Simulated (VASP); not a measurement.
Here is the system:

```
CELL_PARAMETERS angstrom
      0.00000     2.20923     2.20923
      2.20923     0.00000     2.20923
      2.20923     2.20923     0.00000
ATOMIC_POSITIONS crystal
  Nb 0.00000 0.00000 0.00000
  N  0.51132 0.48868 0.48868
```

The numbers are results of PBE GGA, VASP's PBE PAW potentials (set 64) (plane waves; VASP), not measurements. Numerical set-up: 600 eV cut-off, 14×14×14 Γ-centred mesh, first-order Methfessel-Paxton smearing of 0.10 eV, potentials Nb_sv N.

Q: Give the force on each atom (eV/Å).

A: 
| atom | Fx | Fy | Fz |
|---|---|---|---|
| Nb1 | -0.325 | 0.000 | 0.000 |
| N2 | 0.325 | 0.000 | 0.000 |

Q: Give the stress tensor in GPa (positive for a compressed cell).

A: 
```
0.76  0.00  0.00
0.00  0.08  0.00
0.00  0.00  0.08
```
The pressure is its mean diagonal, 0.31 GPa.

The compound is NbN in the rock salt structure, the cubic δ form, which competes with hexagonal ones. This cell was strained or had an atom moved on purpose. VASP warned that the highest band is occupied, so more bands are needed.
